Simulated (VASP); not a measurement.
A convergence study with VASP on SiC (space group F-43m): one setting is varied, all else stays as given below, so the limit is that of these other settings.

```
CELL_PARAMETERS angstrom
      0.00000     2.19090     2.19090
      2.19090     0.00000     2.19090
      2.19090     2.19090     0.00000
ATOMIC_POSITIONS crystal
  Si 0.00000 0.00000 0.00000
  C  0.25000 0.25000 0.25000
```

Computed with LDA (Ceperley-Alder, Perdew-Zunger), VASP's LDA PAW potentials (set 64) (plane waves; VASP). The tightest run used: 600 eV cut-off, 10×10×10 Γ-centred mesh, Gaussian smearing of 0.010 eV, potentials Si C.

### Question
The settings run are ENCUT = 200; ENCUT = 240; ENCUT = 280; ENCUT = 340; ENCUT = 400; ENCUT = 480; ENCUT = 600. From which on does the highest Γ mode (computed without LO–TO splitting, so the transverse optical one) stay within 5 cm⁻¹ of the tightest run?

### Answer
From ENCUT = 280 on: it is off by 2.9 there and by no more than 5 in any finer run, while ENCUT = 240 is off by 17.2.
```csv
setting,mean ε∞,highest Γ mode (cm⁻¹),plane waves,difference judged (cm⁻¹)
ENCUT = 200,7.24,806.8,144,41.2
ENCUT = 240,7.17,782.9,190,17.2
ENCUT = 280,7.10,762.8,232,2.9
ENCUT = 340,7.07,762.2,311,3.5
ENCUT = 400,7.07,765.2,392,0.4
ENCUT = 480,7.07,765.7,531,0.1
ENCUT = 600,7.07,765.6,725,0.0
```

Left out are rungs that failed or repeat a setting and relaxations that didn't move; long series are thinned to 24 rows.

The structure is a typed SiC crystal (space group no. 216). The cell was not relaxed at this level.
